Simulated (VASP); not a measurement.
Consider the following.

```xyz
2
Lattice="0.0000 2.4494 2.4494 2.4494 0.0000 2.4494 2.4494 2.4494 0.0000" Properties=species:S:1:pos:R:3 pbc="T T T"
Eu     0.0000     0.0000     0.0000
O      2.4494     2.4494     2.4494
```

Method: MS2 meta-GGA, VASP's PBE PAW potentials (set 64) (plane waves; VASP). Settings: 520 eV cut-off, 10×10×10 Γ-centred mesh, tetrahedra with Blöchl corrections, potentials Eu_2 O.

The 4f electrons are frozen in the core of the lanthanide potential, so 4f levels, which can set the real gap, and their magnetism are missing.

### Question
Give the energies of bands 5 to 10 at the high-symmetry points, in eV from the valence-band maximum.

### Answer

| band | Γ | X | U | L | W |
|---|---|---|---|---|---|
| 5 | -0.11 | -0.03 | -1.18 | -2.81 | -1.63 |
| 6 | -0.11 | 0.00 | -0.80 | -1.77 | -0.25 |
| 7 | -0.11 | 0.00 | -0.20 | -1.77 | -0.25 |
| 8 | 4.91 | 2.66 | 4.63 | 7.02 | 6.19 |
| 9 | 6.17 | 9.06 | 8.70 | 9.62 | 6.19 |
| 10 | 6.17 | 11.53 | 10.23 | 9.62 | 9.99 |

The gap is direct, 2.66 eV, from the valence maximum at X to the conduction minimum at X.

The compound is EuO in the rock salt structure. It was relaxed first, which changed the volume by -13 %.
